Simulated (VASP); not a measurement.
VASP runs on Sr3AsN (space group Pm-3m) share one base input (PBE GGA, plane waves, VASP's PBE PAW potentials (set 64)) and change the settings named in each case.

File KPOINTS:
```
Automatic mesh
0
Gamma
4 4 4
0 0 0
```

### INCAR
```
LREAL = .FALSE.   ! projection in real space or not
ENCUT = 520
LWAVE = .FALSE.
SIGMA = 0.05   ! width (eV)
EDIFF = 1E-6
NELM = 100   ! most electronic steps
ISMEAR = 0   ! Gaussian
LMAXMIX = 4
ISIF = 2   ! forces and stress, cell fixed
GGA = PE
SYSTEM = Sr3AsN
LASPH = .TRUE.
ALGO = Normal   ! blocked Davidson
LCHARG = .FALSE.
PREC = Accurate
```

**POSCAR**
```
Sr3AsN
1
    5.0956700000     0.0000000000     0.0000000000
    0.0000000000     5.0956700000     0.0000000000
    0.0000000000     0.0000000000     5.0956700000
Sr As N
3 1 1
Direct
  0.0000000000   0.5000000000   0.5000000000
  0.5000000000   0.0000000000   0.5000000000
  0.5000000000   0.5000000000   0.0000000000
  0.0000000000   0.0000000000   0.0000000000
  0.5000000000   0.5000000000   0.5000000000
```

POTCAR, in this order: Sr_sv As N (PBE.64 set). Program: vasp_std.

```tsv
change	P (GPa)	electronic steps
base run	0.79	15
EDIFF = 1E-2	1.17	10
EDIFF = 1E-3	1.13	11
EDIFF = 1E-4	0.82	13
EDIFF = 1E-5	0.80	14
EDIFF = 1E-8	0.80	19
```

The structure comes from a computed database's Sr3AsN entry (Pm-3m); how it stands against other phases isn't given here. The cell was not relaxed at this level.
